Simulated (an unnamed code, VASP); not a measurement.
# Cross-check of SnS between VASP and the unnamed code

Wanted: the spread between two codes on one cell, functional and k mesh. The structure shown is the end of the unnamed-code relaxation below.

Calculated with the unnamed code; plane waves, with VASP 6.6.1 beside it; PBE.

**1. Set-up**

The cell holds 4 atoms: 2 Sn and 2 S. Its edges and angles: a = 4.320 Å, b = 4.069 Å, c = 32.100 Å, α = 90.0°, β = 90.0°, γ = 90.0°. Vacuum lies along c.

**2. The unnamed code: relaxation, PBE**

The unnamed code runs on its PAW soft_1 files.

This run makes the geometry at which the two programs are then compared.

File input.yaml:

```yaml
crystal:
  lattice:
    - [4.37095386, 0.0, 0.0]
    - [0.0, 3.64246155, 0.0]
    - [0.0, 0.0, 32.1]
  atoms:
    - { symbol: Sn, position: [0.1, 0.0, 0.5378241075] }
    - { symbol: S, position: [0.5, 0.5, 0.5317722503] }
    - { symbol: Sn, position: [0.6, 0.5, 0.4621758925] }
    - { symbol: S, position: [0.0, 0.0, 0.4682277497] }
  periodic: [true, true, false]
kpoints:
  mp_grid: { grid: [6, 6, 1] }
hamiltonian:
  xc: pbe
  pseudopotentials: { kind: paw, paw: { folder: soft_1 } }
scf:
  occupations: { method: fermi_dirac, width: 0.02 }
relax:
  f_tol: 0.01
  max_steps: 100
  cell: {}
```

On the command line:

```console
$ dft run input.yaml --threads 3 --pin off --max-ram 92160MiB --backend cuda --events-out ev --progress --plain --runs-dir out --devices 1 --max-vram 13GiB
```

Numbers of over 12 decimals in the logs are rounded to 6 here.

The log of the run:

```text
GPUs: using 1 of 1 available (devices: 1).
Engine: dft, x86_64-unknown-linux-gnu
Pseudopotentials: kind: paw
Pseudopotential: Sn, paw, valence charge 14, recommended cutoff 420 eV (normal), soft_1/Sn.paw
Pseudopotential: S, paw, valence charge 6, recommended cutoff 420 eV (normal), soft_1/S.paw
Functional definition: PBE
  parameter kappa = 0.804
  parameter beta = 0.066725
  exchange = pbe_x(kappa = kappa, mu = beta*pi^2/3)
  correlation = pbe_c(beta = beta)
device memory: the entry about to start is reckoned to put 2.6 GiB on a device that reports 66.5 GiB free (of which the cap on the GPU budget leaves the run 13.0 GiB)
GPU FFT provider: cuFFT
GPU libraries: cuBLAS 13.8.2, cuFFT 12.4.0, cuSOLVER 12.3.4
Crystal: 4 atoms, lattice volume = 511.065 Å³
Basis set: ecut = 420 eV, 10005 PW (Γ), exchange–correlation on 60×50×432 points (8 copies of the dense FFT grid, shifted against one another)
Bands: 24, of which v1, the nominal top of the filled ones, is band 20 counted from 1 (19 counted from 0)
Symmetry: 4 space group operations
Space group: Pmn21 (ITA 31), of the structure as read, at distance tolerance 8.0e-5 Å
k-points: 16 of 36 (time reversal used)
Non-local potential: Sn, projectors of the file, l = 0: 2, l = 1: 2, l = 2: 2, l = 3: 1
Non-local potential: S, projectors of the file, l = 0: 2, l = 1: 2, l = 2: 1
PAW form: soft (Blöchl's): semilocal exchange-correlation on the pseudo side does not see the compensation charge
PAW one-centre angular grid: Sn, 590 points (default); XC on 64 Gauss nodes
PAW one-centre angular grid: S, 110 points (default); XC on 64 Gauss nodes
Initial density: superposition of atomic densities (neutral atoms: chi_scale 0, normalization atom)
Initial wavefunctions: pseudopotential atomic-orbital guess
GPU buffer pool allocated for 162000 grid points (all kernels)
GPU transforms: local potential and band sums: pruned to the plane-wave sphere, on 30×25×216
Functional: x = pbe(κ = 0.804, μ = 0.219515), c = pbe(β = 0.066725)
SCF iter   1: F=—  HF=-13853.514357 eV  |F-HF|=—  |Δ(HF+E_count)|=         —  Δρ=1.63e-2  dr2=2.20e0  ethr=3.10e-3  ⟨swp⟩=16.8  Hψ=3448  notcnv=0
preconditioner: auto → Resta (q_TF=auto, 1.784 Å⁻¹)  ε∞=1.4  [insulator: Δε(μ)=1.542 eV  Ē_g=16.601 eV  σ=0.020 eV  W_gap=1.00  n_scr=50 (ndim 8)  ℏωp=10.4 eV  f_vac=0.774  D(μ)=0.00/eV (n_scr^D=0)  ε∞_Penn≈1.4  vacuum switching on, ρ_ref=2.0e-2 e/Å³]
SCF iter   2: F=—  HF=-13852.887052 eV  |F-HF|=—  |Δ(HF+E_count)|=   6.27e-1  Δρ=6.45e-3  dr2=1.83e-1  ethr=3.10e-3  ⟨swp⟩=4.0  Hψ=913  notcnv=0
SCF iter   3: F=—  HF=-13852.865257 eV  |F-HF|=—  |Δ(HF+E_count)|=   2.18e-2  Δρ=2.96e-3  dr2=3.36e-2  ethr=4.58e-4  ⟨swp⟩=4.2  Hψ=989  notcnv=0
SCF iter   4: F=—  HF=-13852.865735 eV  |F-HF|=—  |Δ(HF+E_count)|=   4.78e-4  Δρ=7.30e-4  dr2=4.17e-3  ethr=8.40e-5  ⟨swp⟩=4.0  Hψ=925  notcnv=0
SCF iter   5: F=—  HF=-13852.865281 eV  |F-HF|=—  |Δ(HF+E_count)|=   4.55e-4  Δρ=1.45e-4  dr2=7.74e-5  ethr=1.04e-5  ⟨swp⟩=3.3  Hψ=899  notcnv=0
SCF iter   6: F=—  HF=-13852.865512 eV  |F-HF|=—  |Δ(HF+E_count)|=   2.32e-4  Δρ=5.40e-5  dr2=9.36e-6  ethr=1.94e-7  ⟨swp⟩=3.1  Hψ=930  notcnv=0
SCF iter   7: F=—  HF=-13852.865520 eV  |F-HF|=—  |Δ(HF+E_count)|=   7.77e-6  Δρ=9.48e-6  dr2=5.91e-7  ethr=2.34e-8  ⟨swp⟩=3.3  Hψ=838  notcnv=0
SCF iter   8: F=-13852.865520 eV  HF=-13852.865520 eV  |F-HF|=3.38e-9  |Δ(HF+E_count)|=   2.03e-7  Δρ=2.06e-6  dr2=2.42e-8  ethr=2.50e-10  ⟨swp⟩=8.2  Hψ=2177  notcnv=0
SCF 1 converged in 8 iterations: F = -13852.865520 eV  dr2 = 2.42e-8
  greatest PAW one-centre occupation: 0.992 electrons in one spin orbital (limit 2), on the Sn atom at site 2 (counted from 0), in its partial waves of l = 2
relax step   1: F+E_penalty+E_count = -13852.86552038 eV  Δ(F+E_penalty+E_count) = +0.000e0 eV  max|allowed force component| = 4.036e0 eV/Å  Δτ_max = 0.0000 Å  P = +8.504 N/m  Ω = 511.065 Å³  fix = [c, alpha, beta]  reactions: c +0.000 N/m  (8 SCF iters, dr2 threshold 1.00e-7 eV, accepted)
[...]
relax step   9: F+E_penalty+E_count = -13854.35437699 eV  Δ(F+E_penalty+E_count) = -1.478e-4 eV  max|allowed force component| = 2.070e-3 eV/Å  Δτ_max = 0.0009 Å  P = -0.006 N/m  Ω = 564.341 Å³  energy of the carried Pulay correction = -1.203e-3 eV  fix = [c, alpha, beta]  reactions: c -0.000 N/m  (8 SCF iters, accepted)
[...]
relax step  10: F+E_penalty+E_count = -13854.35621610 eV  Δ(F+E_penalty+E_count) = -1.839e-3 eV  max|allowed force component| = 1.924e-3 eV/Å  Δτ_max = 0.0000 Å  P = +0.007 N/m  Ω = 564.341 Å³  fix = [c, alpha, beta]  reactions: c -0.000 N/m  stress off target by 3.04e-2 N/m on what of the cell is left free  SCF on the basis re-selected at this cell (its energy is not comparable with the rows above)  (7 SCF iters)
basis re-selected at this cell: Δ(F+E_penalty+E_count) = -1.839e-3 eV, ΔP = +0.013 N/m vs the last step (what re-selecting the basis moved, of the pressure what is left beyond the Pulay correction that the steps carried, after the strain that the cell walked since its last selection, with what the two solves' SCF thresholds leave and, on support functions, any second-order correction that the steps lacked; it is no measure of the basis error at this ecutwfc). The dense FFT grid was sized anew with the basis: this SCF ran on 30×30×216 points, the steps before it on 30×25×216, so part of this shift can come from that change (see relax.cell in the input reference). [rest of the remark cut]
SCF converged after 7 iterations
Free energy (F): -13854.356216 eV
Harris-Foulkes:  -13854.356216 eV  (|F-HF|=4.93e-9)
Internal energy: -13854.356216 eV  (E = F + TS)
E sigma→0 (E₀):  -13854.356216 eV
Fermi energy:    -3.845618 eV
--- Per-component energies (eV) ---
  E_band       = -703.324772
  E_kinetic    = 541.343505
  E_local      = -55084.383651  (includes V_loc(G=0)·N_el)
  E_nonlocal   = 359.196111
  E_hartree    = 27232.796081
  E_xc         = -427.901011
  E_vxc        = -323.110117  (∫ρ·V_xc dr)
  E_paw        = -9953.096828  (= ΣΔE_a)
  E_vpaw       = -661.963697  (= ΣTr[D̂ρ^β])
  E_aug_tail   = 0.000590  (compensation charges beyond the density's cutoff)
  E_ewald      = 23477.688985
  E_smearing   = -0.000000  (= −TS)
  E_closure    = 0.000000  (closes the sum)
  Σ components = -13854.356216   (vs F -13854.356216, Δ=0.00e0)
--- Forces (eV/Å), atoms counted from 1 ---
  atom   1  Sn     0.00039488    -0.00000000    -0.00179487
  atom   2  S     -0.00039506     0.00000000     0.00192438
  atom   3  Sn     0.00039488    -0.00000000     0.00179487
  atom   4  S     -0.00039506     0.00000000    -0.00192438
  max |Σ_I F_I| component: 3.59e-7 eV/Å
--- 2D stress c σ (N/m, compression-positive) ---
       -0.016588      -0.000000      -0.000000
       -0.000000       0.030402       0.000000
       -0.000000       0.000000      -0.000000
  P = ½ c Tr σ = 0.0069 N/m
--- Band table (eV; the first three rows and the last of 16) ---
  k-point 0: bands = [... 16 lower, -7.5985, -6.3414, -6.3229, -4.8023, -2.9245, -1.2383 (-1.2383°), -0.8424, -0.5460]
  k-point 1: bands = [... 16 lower, -7.3658, -6.3222, -5.8136, -4.9502, -2.7045, -1.5023 (-1.5023°), -0.9236, -0.8581]
  k-point 2: bands = [... 16 lower, -6.8550, -6.2534, -5.3144, -5.0771, -2.9158, -2.0623, -1.7567, -1.5890]
  k-point 15: bands = [... 16 lower, -7.8352, -7.8352, -6.0972, -6.0972, -1.0133, -1.0133, -0.1392, -0.1392]
  ° read free of the cell's end (the report's vacuum.weakly_bound_levels)
--- Relaxed structure (9 steps of the walk, 8 accepted, 1 SCFs on fresh bases) ---
  F+E_penalty+E_count = -13854.35621610 eV   max|allowed force component| = 1.924e-3 eV/Å   (the final SCF, on the basis selected at the relaxed cell)
  cell:  # Å, volume = 564.3406 Å³
    - [4.320451, -2.5621846909968902e-17, 0]
    - [-2.135153909164075e-17, 4.069183, 0]
    - [0, 0, 32.1]
  atoms:
    - { symbol: Sn, position: [0.090828, 6.109956099784901e-19, 0.544473] }
    - { symbol: S, position: [0.509172, 0.5, 0.535554] }
    - { symbol: Sn, position: [0.590828, 0.5, 0.455527] }
    - { symbol: S, position: [0.00917227, -6.109956099784885e-19, 0.464446] }
```

Wall time 16 s (1 × NVIDIA H100 80GB HBM3 (shared by up to 6 runs) with 3 threads of AMD EPYC 7R13 (Zen 3), shared host); peak memory 1.1 GiB.

The column dr2 measures how far the density is from self-consistency, as an energy; F and HF (Harris–Foulkes) agree once it is small.

**3. VASP: single point, PBE**

The same cell, functional, mesh and smearing now go to VASP, with its own data sets.

Lines of VASP's logs that name or quote its potential files are left out.

File INCAR:

```
SYSTEM = SnS
PREC = Accurate
ENCUT = 400
EDIFF = 1E-06
NELM = 120
ISMEAR = -1
SIGMA = 0.02
LREAL = .FALSE.
ALGO = Normal
GGA = PE
NBANDS = 26
LORBIT = 11
LWAVE = .FALSE.
LCHARG = .FALSE.
ISIF = 2
LDIPOL = .TRUE.
IDIPOL = 3
DIPOL = 0.5 0.5 0.5
LVHAR = .TRUE.
LASPH = .TRUE.
GGA_COMPAT = .FALSE.
EFERMI = MIDGAP
NELMDL = -8
```

File POSCAR:

```
SnS
1.0
    4.3204508104      0.0000000000      0.0000000000
    0.0000000000      4.0691825587      0.0000000000
    0.0000000000      0.0000000000     32.1000000000
Sn S
2 2
Direct
    0.0908277347      0.0000000000      0.5444731346
    0.5908277347      0.5000000000      0.4555268654
    0.5091722653      0.5000000000      0.5355536717
    0.0091722653      0.0000000000      0.4644463283
```

File KPOINTS:

```
Automatic mesh
0
Gamma
6 6 1
0 0 0
```

The projector-augmented-wave data sets are Sn_d and S (PBE family, release 64).

On the command line:

```console
$ mpirun -np 1 vasp_std
```

The log of the run:

```text
[banner, memory and clock lines left out]
running    1 mpi-ranks, on    1 nodes
 distrk:  each k-point on    1 cores,    1 groups
 distr:  one band on    1 cores,    1 groups

 POSCAR found type information on POSCAR SnS
 POSCAR found :  2 types and       4 ions
 LDA part: xc-table for (Slater+PW92), standard interpolation
 POSCAR, INCAR and KPOINTS ok, starting setup
 FFT: planning ... GRIDC
 FFT: planning ... GRID_SOFT
 FFT: planning ... GRID
 WAVECAR not read
 entering main loop
       N       E                     dE             d eps       ncg     rms          rms(c)
DAV:   1     0.253147712174E+03    0.25315E+03   -0.15381E+04  1096   0.970E+02
DAV:   2     0.170504222370E+02   -0.23610E+03   -0.23276E+03  1008   0.247E+02
DAV:   3    -0.173215818723E+02   -0.34372E+02   -0.34231E+02  1084   0.103E+02
DAV:   4    -0.184021888354E+02   -0.10806E+01   -0.10745E+01  1000   0.226E+01
DAV:   5    -0.184339850382E+02   -0.31796E-01   -0.31772E-01  1142   0.395E+00
DAV:   6    -0.184349008407E+02   -0.91580E-03   -0.91579E-03  1200   0.649E-01
DAV:   7    -0.184349163129E+02   -0.15472E-04   -0.15472E-04  1262   0.803E-02
DAV:   8    -0.184349166292E+02   -0.31634E-06   -0.31626E-06   998   0.118E-02    0.771E+00
DAV:   9    -0.175713877343E+02    0.86353E+00   -0.24267E+00  1124   0.807E+00    0.530E+00
DAV:  10    -0.175708075963E+02    0.58014E-03   -0.59814E-01  1058   0.319E+00    0.208E+00
DAV:  11    -0.175566753310E+02    0.14132E-01   -0.10388E-01  1094   0.185E+00    0.336E-01
DAV:  12    -0.175529995815E+02    0.36757E-02   -0.16778E-02  1070   0.726E-01    0.139E-01
DAV:  13    -0.175514737239E+02    0.15259E-02   -0.18849E-03  1070   0.231E-01    0.700E-02
DAV:  14    -0.175507356521E+02    0.73807E-03   -0.10114E-03  1140   0.117E-01    0.618E-02
[...]
DAV:  19    -0.175522132985E+02   -0.13025E-03   -0.98196E-06   870   0.123E-02    0.375E-03
DAV:  20    -0.175523133489E+02   -0.10005E-03   -0.16348E-06   850   0.454E-03    0.169E-03
DAV:  21    -0.175524115741E+02   -0.98225E-04   -0.51513E-06   780   0.565E-03    0.120E-03
DAV:  22    -0.175524329235E+02   -0.21349E-04   -0.57741E-07   718   0.233E-03    0.120E-03
DAV:  23    -0.175524448050E+02   -0.11881E-04   -0.45418E-07   668   0.174E-03    0.236E-04
DAV:  24    -0.175524494682E+02   -0.46633E-05   -0.20863E-07   722   0.117E-03    0.561E-04
DAV:  25    -0.175524513452E+02   -0.18770E-05   -0.62375E-08   642   0.892E-04    0.154E-04
DAV:  26    -0.175524521023E+02   -0.75704E-06   -0.11108E-08   674   0.385E-04
   1 F= -.17552452E+02 E0= -.17552452E+02  d E =-.128124E-20
```

OUTCAR, selected parts (step 3):

```text
ion  position               nearest neighbor table
   1  0.091  0.000  0.544-   4 2.59   3 2.74   3 2.74   3 3.25   3 3.25
   2  0.591  0.500  0.456-   3 2.59   4 2.74   4 2.74   4 3.25   4 3.25
   3  0.509  0.500  0.536-   2 2.59   1 2.74   1 2.74   1 3.25   1 3.25
   4  0.009  0.000  0.464-   1 2.59   2 2.74   2 2.74   2 3.25   2 3.25

  LATTYP: Found a simple orthorhombic cell.
 ALAT       =     4.0691825587
 B/A-ratio  =     1.0617490732
 C/A-ratio  =     7.8885622694

 Subroutine GETGRP returns: Found  4 space group operations
 (whereof  2 operations were pure point group operations)

The static configuration has the point symmetry C_1h.
 The point group associated with its full space group is C_2v.

 Found     16 irreducible k-points:

   k-points           NKPTS =     16   k-points in BZ     NKDIM =     16   number of bands    NBANDS=     26

   dimension x,y,z NGX =    28 NGY =   28 NGZ =  210
   dimension x,y,z NGXF=    56 NGYF=   56 NGZF=  420

   ENCUT  =  400.0 eV  29.40 Ry    5.42 a.u.   7.05  6.64 52.35*2*pi/ulx,y,z

   NELECT =      40.0000    total number of electrons

 k-points in reciprocal lattice and weights: Automatic mesh
   0.00000000  0.00000000  0.00000000       0.028
   0.16666667  0.00000000  0.00000000       0.056
   0.33333333  0.00000000  0.00000000       0.056
   0.50000000  0.00000000  0.00000000       0.028
   0.00000000  0.16666667  0.00000000       0.056
   0.16666667  0.16666667  0.00000000       0.111
   0.33333333  0.16666667  0.00000000       0.111
   0.50000000  0.16666667  0.00000000       0.056
   0.00000000  0.33333333  0.00000000       0.056
[...]
0.33333333  0.50000000  0.00000000       0.056
   0.50000000  0.50000000  0.00000000       0.028

 dipolmoment           0.000000      0.000000     -0.000000 electrons x Angstroem

 average (electrostatic) potential at core
       1-109.3954       2-109.3954       3 -93.7952       4 -93.7952

 E-fermi :  -2.0365

 k-point     1 :       0.0000    0.0000    0.0000
  band No.  band energies     occupation
    ...
     16      -5.9200      2.00000
     17      -5.7944      2.00000
     18      -4.5364      2.00000
     19      -4.5151      2.00000
     20      -2.9924      2.00000
     21      -1.1194      0.00000
     22       0.5678      0.00000
     23       0.9655      0.00000
     24       1.2619      0.00000
     25       1.8005      0.00000
    ...

 k-point     2 :       0.1667    0.0000    0.0000
  band No.  band energies     occupation
    ...
     16      -5.6311      2.00000
     17      -5.5436      2.00000
     18      -4.4720      2.00000
     19      -3.8965      2.00000
     20      -3.1995      2.00000
     21      -0.8823      0.00000
     22       0.2207      0.00000
     23       0.6867      0.00000
     24       1.1386      0.00000
     25       1.2999      0.00000
    ...

 k-point     3 :       0.3333    0.0000    0.0000
  band No.  band energies     occupation
    ...
     16      -5.1938      2.00000
     17      -4.9443      2.00000
     18      -4.4200      2.00000
     19      -3.5560      2.00000
     20      -2.9537      2.00000
     21      -1.0330      0.00000
     22      -0.2547      0.00000
     23       0.1995      0.00000
     24       0.2826      0.00000
     25       1.1290      0.00000
    ...

  Total       -0.0292125      0.0134909     -0.0367187      0.0000000      0.0000000      0.0000000
  in kB       -0.0829349      0.0383009     -0.1042454      0.0000000      0.0000000      0.0000000
  external PRESSURE =      -0.0496264 kB  Pullay stress =       0.0000000 kB

  energy-cutoff  :      400.00
  volume of cell :      564.34
      direct lattice vectors                 reciprocal lattice vectors
     4.320450810  0.000000000  0.000000000     0.231457328  0.000000000  0.000000000
     0.000000000  4.069182559  0.000000000     0.000000000  0.245749603  0.000000000
     0.000000000  0.000000000 32.100000000     0.000000000  0.000000000  0.031152648

 POSITION                                       TOTAL-FORCE (eV/Angst)
 -----------------------------------------------------------------------------------
      0.39242      0.00000     17.47759        -0.005797      0.000000     -0.001563
      2.55264      2.03459     14.62241        -0.005797      0.000000      0.001563
      2.19985      2.03459     17.19127         0.005797      0.000000      0.004782
      0.03963      0.00000     14.90873         0.005797      0.000000     -0.004782
 -----------------------------------------------------------------------------------
    total drift:                               -0.001065      0.000000      0.000008

  FREE ENERGIE OF THE ION-ELECTRON SYSTEM (eV)
  ---------------------------------------------------
  free  energy   TOTEN  =       -17.5524521023 eV

  energy  without entropy=      -17.5524521023  energy(sigma->0) =      -17.55245210

 vacuum level on the upper side and lower side of the slab         1.806         1.806

 total charge
# of ion       s       p       d       tot
------------------------------------------
    1        1.363   0.714   9.994  12.071
    2        1.363   0.714   9.994  12.071
    3        1.351   2.342   0.000   3.693
    4        1.351   2.342   0.000   3.693
--------------------------------------------------
tot          5.428   6.111  19.988  31.527

[... 3 further parts left out ...]
```

**4. Side by side**

Known differences besides the potentials themselves: the unnamed code cuts the interaction across the vacuum, VASP repeats the sheet with a dipole correction (LDIPOL); the cutoff is 420 eV in the unnamed code and 400 eV in VASP. Total energies have different zeros and are not compared.

The two programs side by side:

```
              quantity  unnamed  VASP  difference
gap on the k mesh (eV)   1.840  1.834      +0.006
```

The largest component of a force difference here is 6 meV/Å. A gap on the mesh is an upper bound, since the band edges may lie between its points. Where the cell holds vacuum, a pressure given here is an average over it and none of the material.

**5. Summary of results**

```
difference in gap on the k mesh (single point, PBE) : 0.0058 eV
```

In words: The difference in gap on the k mesh is 0.0058 eV (single point, PBE), within the 0.08 eV picked in this series as the mark of a large difference. Such differences can come from data sets, numerical settings and the points named under the comparisons, not from the functional's error against experiment.

[Lines on the potential files, build, host, timing and source positions are cut from VASP's logs without a mark.]

[Logs are printed without paths, hosts, clocks, repeated set-up lines and the standing remarks that a program may print on its own settings, such as how far it seeks lower states.]

[Hosts, paths, dates, database ids (printed as entryN), source tags and the programs' standing remarks are cut or masked in the printed files.]

[VASP runs that did not converge can be left out without a line of their own.]
